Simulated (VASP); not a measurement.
Here is the system:

```yaml
crystal:
  lattice:
    - [1.81353, -3.14112, 0.00000]
    - [1.81353, 3.14112, 0.00000]
    - [0.00000, 0.00000, 5.43751]
  atoms:
    - { symbol: Mn, position: [0.00000, 0.00000, 0.50000], spin: 2.7 }
    - { symbol: Mn, position: [0.00000, 0.00000, 0.00000], spin: 2.7 }
    - { symbol: As, position: [0.33333, 0.66667, 0.25000], spin: -0.1 }
    - { symbol: As, position: [0.66667, 0.33333, 0.75000], spin: -0.1 }
```

All values below come from rev-vdW-DF2, VASP's PBE PAW potentials (set 64) (plane waves; VASP). Settings: 520 eV cut-off, 11×11×7 Γ-centred mesh, tetrahedra with Blöchl corrections, potentials Mn_pv As.

The cores are frozen, which limits the accuracy of field gradients.

Give the principal components of the electric field gradient (V/Å²) and the asymmetry η at each nucleus.

```csv
atom,Vxx,Vyy,Vzz,η
Mn1,22.2,22.2,-44.5,0.00
Mn2,22.2,22.2,-44.5,0.00
As3,-11.0,-11.0,22.0,0.00
As4,-11.0,-11.0,22.0,0.00
```

The compound is MnAs in the NiAs type structure. It was relaxed first, which changed the volume by -9 %.
